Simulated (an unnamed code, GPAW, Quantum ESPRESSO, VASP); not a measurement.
Code comparison for Hf (P-1, 2 atoms in the cell)

Self-consistent single point, at a second geometry (atoms moved at random). First geometry:

```yaml
crystal:
  lattice:
    - [1.57857, -2.73417, 0.00000]
    - [1.57857, 2.73417, 0.00000]
    - [0.00000, 0.00000, 4.99798]
  atoms:
    - { symbol: Hf, position: [0.33333, 0.66667, 0.25000] }
    - { symbol: Hf, position: [0.66667, 0.33333, 0.75000] }
```

Second geometry:
```yaml
crystal:
  lattice:
    - [1.57857, -2.73417, 0.00000]
    - [1.57857, 2.73417, 0.00000]
    - [0.00000, 0.00000, 4.99798]
  atoms:
    - { symbol: Hf, position: [0.33488, 0.66912, 0.24785] }
    - { symbol: Hf, position: [0.66512, 0.33088, 0.75215] }
```

Shared settings, as the unnamed code writes them: kpoints.mp_grid.grid = 8 8 5; scf.occupations.method = gaussian; scf.occupations.width = 0.0073 Ry. Potentials and cutoffs stand in the table.

```json
[
 {"code": "unnamed code", "model": "PBE, default PAW files", "ΔF from the first geometry (meV/atom)": "0.6", "pressure (GPa)": "5.22", "largest force (eV/Å)": "0.091", "cutoff": "default"},
 {"code": "GPAW", "model": "PBE, GPAW PAW datasets PBE (gpaw-data 1.0.1)", "ΔF from the first geometry (meV/atom)": "0.6", "pressure (GPa)": "5.69", "largest force (eV/Å)": "0.092", "cutoff": "550 eV"},
 {"code": "Quantum ESPRESSO", "model": "PBE, SSSP 1.1.2 efficiency (PBE) pseudopotentials", "ΔF from the first geometry (meV/atom)": "0.6", "pressure (GPa)": "5.40", "largest force (eV/Å)": "0.092", "cutoff": "60 Ry"},
 {"code": "VASP", "model": "PBE, VASP's PBE PAW potentials (set 64)", "ΔF from the first geometry (meV/atom)": "0.5", "pressure (GPa)": "4.49", "largest force (eV/Å)": "0.089", "cutoff": "300 eV"}
]
```

On the unnamed code's run: spin-orbit coupling is off.

The spread over the programs that give each value: ΔF from the first geometry within 0.1 meV/atom; pressure within 1.20 GPa; largest force within 0.003 eV/Å.

The unnamed code's pressure is given at a fixed set of plane waves, as the other plane-wave codes print theirs; with its correction for the finite basis it is 5.27 GPa.

VASP's run is marked for a possible Pulay error in its stress at this cutoff; no cutoff test was made.

The starting cell has typed, rounded lattice constants, without a prior relaxation at this level. Its lattice was rescaled by a random factor within 2.5 % of one. For this run, on top of that: atoms moved at random.

Left out of this page: ABINIT, CP2K, Elk, FLEUR and SIESTA (not drawn, or without a comparable value).

Keys are those of the unnamed code.
